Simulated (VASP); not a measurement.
Crystal: TlB.

```
Tl B
1.0
     0.00000    2.91228    2.91228
     2.91228    0.00000    2.91228
     2.91228    2.91228    0.00000
Tl B
1 1
Direct
  0.75000 0.75000 0.75000
  0.00000 0.00000 0.00000
```

The cell was built by a generator and needn't be a form met in nature.

Base run:

| Item | Value |
| --- | --- |
| Program | VASP 6.6.1 |
| Functional | PBE |
| Potentials or basis | VASP PAW PBE potentials, release 64 (Tl_d, B) |
| Cutoff | 520 eV |
| k mesh | 8 × 8 × 8 |
| Occupations | fermi-dirac, width 0.05 eV |
| Spin | no spin polarisation |

Its results: band gap on the k mesh none (metal or under the smearing width); pressure -6.4 GPa.

Task: The run is repeated on the same cell with these changes: functional from PBE to r2SCAN; further incar settings from ALGO = Normal; EDIFF = 1e-07; NBANDS = 15 to ALGO = Normal; EDIFF = 1e-06; NBANDS = 15. What comes out?

Result: Band gap on the k mesh none (metal or under the smearing width); pressure -7.8 GPa.

Caveats: the PAW data sets were made with another functional, which shifts forces and pressure a little (some runs).

Wall times with 2 atoms in the input: PBE single point, 36 s on one MPI rank of Intel Xeon Platinum 8175M (Skylake/Cascade Lake); r2SCAN single point, 54 s on one MPI rank of Intel Xeon Platinum 8375C (Ice Lake). The times give a sense of scale, and aren't a controlled comparison. The hosts were shared with other jobs, which can slow a run.
